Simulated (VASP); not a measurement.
# Au (I4/mmm) in VASP: further runs, part 2 of 2

VASP 6.6.1.

## 4. Single point, PBEsol

This run uses another cell than the first one, of 16.94 Å³/atom, 1.011 times its volume.

INCAR reads:

```
  PREC = Accurate
  ENCUT = 520
  EDIFF = 1E-7
  ISMEAR = -1
  SIGMA = 0.05
  LREAL = F
  LASPH = T
  NELM = 100
  ALGO = Normal
  ISIF = 2
  LWAVE = F
  LCHARG = F
  GGA = PS
  NBANDS = 18
```

KPOINTS reads:

```
regular mesh
0
Gamma
  15 15 11
```

POSCAR reads:

```
Au
1.0
    2.8946726350      0.0000000000      0.0000000000
    0.0000000000      2.8946726350      0.0000000000
    0.0000000000      0.0000000000      4.0426422300
Au
2
Direct
    0.0000000000      0.0000000000      0.0000000000
    0.5000000000      0.5000000000      0.5000000000
```

Potentials or basis: VASP PAW PBE potentials, release 64 (Au).

Command:

```bash
$ cat potpaw_PBE.64/Au/POTCAR > POTCAR
$ mpirun -np 1 vasp_std > vasp.out
```

OUTCAR:

```text
PREC = Accurate
   ENCUT = 520
   EDIFF = 1E-7
   ISMEAR = -1
   LREAL = F
   LASPH = T
   NELM = 100
   ISIF = 2
   GGA = PS

 ion  position               nearest neighbor table
   1  0.000  0.000  0.000-   2 2.88   2 2.88   2 2.88   2 2.88   2 2.88   2 2.88   2 2.88   2 2.88

   2  0.500  0.500  0.500-   1 2.88   1 2.88   1 2.88   1 2.88   1 2.88   1 2.88   1 2.88   1 2.88

  LATTYP: Found a simple tetragonal cell.
 ALAT       =     2.8946726350
 C/A-ratio  =     1.3965801110

  Lattice vectors:

 A1 = (   2.8946726350,   0.0000000000,   0.0000000000)
 A2 = (   0.0000000000,   2.8946726350,   0.0000000000)
 A3 = (   0.0000000000,   0.0000000000,   4.0426422300)

Analysis of symmetry for initial positions (statically):
=====================================================================
 Subroutine PRICEL returns following result:

  LATTYP: Found a body centered tetragonal cell.
 ALAT       =     2.8946726350
 C/A-ratio  =     1.3965801110

  Lattice vectors:

 A1 = (  -1.4473363175,  -1.4473363175,  -2.0213211150)
 A2 = (   1.4473363175,   1.4473363175,  -2.0213211150)
 A3 = (   1.4473363175,  -1.4473363175,   2.0213211150)

   2 primitive cells build up your supercell.

 Routine SETGRP: Setting up the symmetry group for a
 simple tetragonal supercell.

 Subroutine GETGRP returns: Found 16 space group operations
 (whereof 16 operations were pure point group operations)
 out of a pool of 16 trial point group operations.

The static configuration has the point symmetry D_4h.

Analysis of symmetry for dynamics (positions and initial velocities):
=====================================================================
 Subroutine PRICEL returns following result:

  LATTYP: Found a body centered tetragonal cell.
 ALAT       =     2.8946726350
 C/A-ratio  =     1.3965801110
[... 122 lines left out ...]
   POTIM  = 0.5000    time-step for ionic-motion
   TEBEG  =    0.0;   TEEND  =   0.0 temperature during run
   PSTRESS=    0.0 pullay stress
   NELECT =      22.0000    total number of electrons
   NUPDOWN=      -1.0000    fix difference up-down
   EMIN   =  10.00;   EMAX   =-10.00  energy-range for DOS
   EFERMI =   0.00;   METHOD = LEGACY
   ISMEAR =    -1;   SIGMA  =   0.05  broadening in eV -4-tet -1-fermi 0-gaus
   EFERMI_NEDOS =   21; number of points for ismear=-14 and -15
   IALGO  =     38    algorithm
   IMIX   =      4    mixing-type and parameters
     AMIX     =   0.40;   BMIX     =  1.00
     AMIX_MAG =   1.60;   BMIX_MAG =  1.00
  volume/ion in A,a.u.               =      16.94       114.30
  Fermi-wavevector in a.u.,A,eV,Ry     =   1.417733  2.679126 27.347243  2.009966
  Thomas-Fermi vector in A             =   2.538932
   LORBIT       =      0    0 simple, 1 ext, 2 COOP (PROOUT), +10 PAW based schemes
   GGA     = PS    functional components
   LHFCALC =     F    Hartree Fock is set to
   AEXX    =    0.0000 exact exchange contribution
   IVDW    =     0    specifies the selected vdW correction
   LEPSILON=     F    determine dielectric tensor
   LRPA    =     F    only Hartree local field effects (RPA)
 non-spin polarized calculation
  energy-cutoff  :      520.00
  volume of cell :       33.87
 maximum number of plane-waves:       926
 NGX is ok and might be reduce to    24
   NGX = 11   NGY = 11   NGZ = 15

 number of electron      22.0000000 magnetization

 Free energy of the ion-electron system (eV)
  ---------------------------------------------------
  ext. energy  EPLUGINS =         0.00000000
  ---------------------------------------------------
  free energy    TOTEN  =        -7.85107281 eV

  energy without entropy =       -7.84695710  energy(sigma->0) =       -7.84901496

 E-fermi :   9.4629     XC(G=0): -12.9219

 val. band max:        9.4385059955   @ k =   0.1333   0.1333   0.2727
 cond. band min:       9.5004317595   @ k =   0.4000   0.4000   0.1818
 fundamental gap:      0.0619257640
 Fermi energy:         9.4628931575

 k-point     1 :       0.0000    0.0000    0.0000
  band No.  band energies     occupation
      1      -0.6052      2.00000
      2       2.2618      2.00000
      3       2.5762      2.00000
      4       4.6299      2.00000
      5       4.6299      2.00000
      6       4.7401      2.00000
[... 481 lines left out ...]
      5       4.2183      2.00000
      6       5.0375      2.00000
[... 10 lines left out ...]
     17      23.2138      0.00000
     18      24.8442      0.00000

 [... further k-points ...]
[... 5 lines left out ...]
  --------------------------------------------------------------------------------------
  -------------------------------------------------------------------------------------
  Total        0.0346458      0.0346458      0.1836384      0.0000000      0.0000000      0.0000000
  in kB        1.6386896      1.6386896      8.6857998      0.0000000      0.0000000      0.0000000
  external PRESSURE =       3.9877263 kB  Pullay stress =       0.0000000 kB

 VOLUME and BASIS-vectors are now :
 -----------------------------------------------------------------------------
  energy-cutoff  :      520.00
  volume of cell :       33.87
      direct lattice vectors                 reciprocal lattice vectors
     2.894672635  0.000000000  0.000000000     0.345462208  0.000000000  0.000000000
     0.000000000  2.894672635  0.000000000     0.000000000  0.345462208  0.000000000
     0.000000000  0.000000000  4.042642230     0.000000000  0.000000000  0.247362973

 POSITION                                       TOTAL-FORCE (eV/Angst)
 -----------------------------------------------------------------------------------
      0.00000      0.00000      0.00000        -0.000000     -0.000000     -0.000000
      1.44734      1.44734      2.02132         0.000000      0.000000      0.000000
 -----------------------------------------------------------------------------------
    total drift:                                0.000000      0.000000     -0.000000

  FREE ENERGIE OF THE ION-ELECTRON SYSTEM (eV)
  ---------------------------------------------------
  free  energy   TOTEN  =        -7.8510728146 eV

  energy  without entropy=       -7.8469570999  energy(sigma->0) =       -7.84901496
```

stdout:

```text
POSCAR found type information on POSCAR Au
 POSCAR found :  1 types and       2 ions
 scaLAPACK will be used
 -----------------------------------------------------------------------------
|                                                                             |
|                                                                             |
|     You enforced a specific xc type in the INCAR file but a different       |
|     I HOPE YOU KNOW WHAT YOU ARE DOING!                                     |
|                                                                             |
 -----------------------------------------------------------------------------

 LDA part: xc-table for (Slater+PW92), standard interpolation
 POSCAR, INCAR and KPOINTS ok, starting setup
 FFT: planning ... GRIDC
 FFT: planning ... GRID_SOFT
 FFT: planning ... GRID
 WAVECAR not read
 entering main loop
```

Run time: 35 s. Hardware: 1 thread of Intel Xeon 6975P-C (Granite Rapids), shared host; peak memory 0.23 GiB.

Results:

```yaml
Free_energy: -7.8511 eV
Pressure: 0.4 GPa
Band_gap_on_the_k_mesh: none (metal or under the smearing width)
```

Caveat: the PAW data sets were made with another functional, which shifts forces and pressure a little. Spin-orbit coupling is left out, which matters for the levels of Au.

## 5. Single point, PBEsol

This run uses another cell than the first one, of 16.97 Å³/atom, 1.013 times its volume.

INCAR reads:

```
ALGO = Normal ; EDIFF = 1E-7
ENCUT = 520 ; GGA = PS
ISIF = 2 ; ISMEAR = -1
LASPH = T ; LCHARG = F
LREAL = F ; LWAVE = F
NBANDS = 18 ; NELM = 60
PREC = Accurate ; SIGMA = 0.05
```

KPOINTS reads:

```
k-points
0
Gamma
  15 15 11
```

POSCAR reads:

```
Au
1.0
    2.9274675688      0.0000000000      0.0000000000
    0.0000000000      2.9274675688      0.0000000000
    0.0000000000      0.0000000000      3.9609726900
Au
2
Direct
    0.0000000000      0.0000000000      0.0000000000
    0.5000000000      0.5000000000      0.5000000000
```

Potentials or basis: VASP PAW PBE potentials, release 64 (Au).

Command:

```bash
$ cat potpaw_PBE.64/Au/POTCAR > POTCAR
$ mpirun -np 1 vasp_std > vasp.out
```

OUTCAR:

```text
EDIFF = 1E-7
   ENCUT = 520
   GGA = PS
   ISIF = 2
   ISMEAR = -1
   LASPH = T
   LREAL = F
   NELM = 60
   PREC = Accurate

 ion  position               nearest neighbor table
   1  0.000  0.000  0.000-   2 2.86   2 2.86   2 2.86   2 2.86   2 2.86   2 2.86   2 2.86   2 2.86

   2  0.500  0.500  0.500-   1 2.86   1 2.86   1 2.86   1 2.86   1 2.86   1 2.86   1 2.86   1 2.86

  LATTYP: Found a simple tetragonal cell.
 ALAT       =     2.9274675688
 C/A-ratio  =     1.3530372573

  Lattice vectors:

 A1 = (   2.9274675688,   0.0000000000,   0.0000000000)
 A2 = (   0.0000000000,   2.9274675688,   0.0000000000)
 A3 = (   0.0000000000,   0.0000000000,   3.9609726900)

Analysis of symmetry for initial positions (statically):
=====================================================================
 Subroutine PRICEL returns following result:

  LATTYP: Found a body centered tetragonal cell.
 ALAT       =     2.9274675688
 C/A-ratio  =     1.3530372573

  Lattice vectors:

[... 174 lines left out ...]
 number of electron      22.0000000 magnetization

 Free energy of the ion-electron system (eV)
  ---------------------------------------------------
  ext. energy  EPLUGINS =         0.00000000
  ---------------------------------------------------
  free energy    TOTEN  =        -7.84698419 eV

  energy without entropy =       -7.84281995  energy(sigma->0) =       -7.84490207

 E-fermi :   9.3684     XC(G=0): -12.9091

 val. band max:        9.3636996070   @ k =   0.4667   0.0000   0.2727
 cond. band min:       9.4450253797   @ k =   0.4667   0.0667   0.1818
 fundamental gap:      0.0813257728
 Fermi energy:         9.3683981560

 k-point     1 :       0.0000    0.0000    0.0000
  band No.  band energies     occupation
      1      -0.6177      2.00000
      2       2.2771      2.00000
      3       2.5637      2.00000
      4       4.5228      2.00000
      5       4.5228      2.00000
      6       4.9036      2.00000
[... 481 lines left out ...]
      5       4.1679      2.00000
      6       5.0011      2.00000
[... 10 lines left out ...]
     17      23.3980      0.00000
     18      24.4754      0.00000

 [... further k-points ...]
[... 5 lines left out ...]
  --------------------------------------------------------------------------------------
  -------------------------------------------------------------------------------------
  Total       -0.0589354     -0.0589354      0.2066155      0.0000000      0.0000000      0.0000000
  in kB       -2.7816378     -2.7816378      9.7518576      0.0000000      0.0000000      0.0000000
  external PRESSURE =       1.3961940 kB  Pullay stress =       0.0000000 kB

 VOLUME and BASIS-vectors are now :
 -----------------------------------------------------------------------------
  energy-cutoff  :      520.00
  volume of cell :       33.95
      direct lattice vectors                 reciprocal lattice vectors
     2.927467569  0.000000000  0.000000000     0.341592170  0.000000000  0.000000000
     0.000000000  2.927467569  0.000000000     0.000000000  0.341592170  0.000000000
     0.000000000  0.000000000  3.960972690     0.000000000  0.000000000  0.252463240

 POSITION                                       TOTAL-FORCE (eV/Angst)
 -----------------------------------------------------------------------------------
      0.00000      0.00000      0.00000         0.000000      0.000000     -0.000000
      1.46373      1.46373      1.98049        -0.000000     -0.000000      0.000000
 -----------------------------------------------------------------------------------
    total drift:                                0.000000      0.000000     -0.000000

  FREE ENERGIE OF THE ION-ELECTRON SYSTEM (eV)
  ---------------------------------------------------
  free  energy   TOTEN  =        -7.8469841901 eV

  energy  without entropy=       -7.8428199487  energy(sigma->0) =       -7.84490207
```

Run time: 33 s. Hardware: 1 thread of Intel Xeon 6975P-C (Granite Rapids), shared host; peak memory 0.23 GiB.

Results:

- Free energy: -7.8470 eV
- Pressure: 0.1 GPa
- Band gap on the k mesh: none (metal or under the smearing width)

Stress tensor (GPa, compression positive):
```
-0.28  0.00  0.00
 0.00 -0.28  0.00
 0.00  0.00  0.98
```

Caveat: the PAW data sets were made with another functional, which shifts forces and pressure a little. The run has no spin-orbit coupling, so splittings on Au are missing.

## 6. The runs side by side

```csv
cell,gap on the mesh (eV),pressure (GPa)
"I4/mmm, 16.76 Å³/atom",none,2.4
"I4/mmm, 16.98 Å³/atom",none,0.0
"I4/mmm, 16.94 Å³/atom",none,0.4
"I4/mmm, 16.97 Å³/atom",none,0.1
```

Alike in all rows: task single point; level PBEsol; potentials or basis VASP PAW PBE potentials, release 64 (Au); no spin polarisation; k mesh 15 × 15 × 11; cutoff (eV) 520; smearing fermi-dirac 0.05 eV.

Every run on the cell as given and a fine mesh finds a metal.

Caveats: the PAW data sets were made with another functional, which shifts forces and pressure a little.

Total energies depend on the potentials used, so only differences within one code and one set of settings carry meaning.
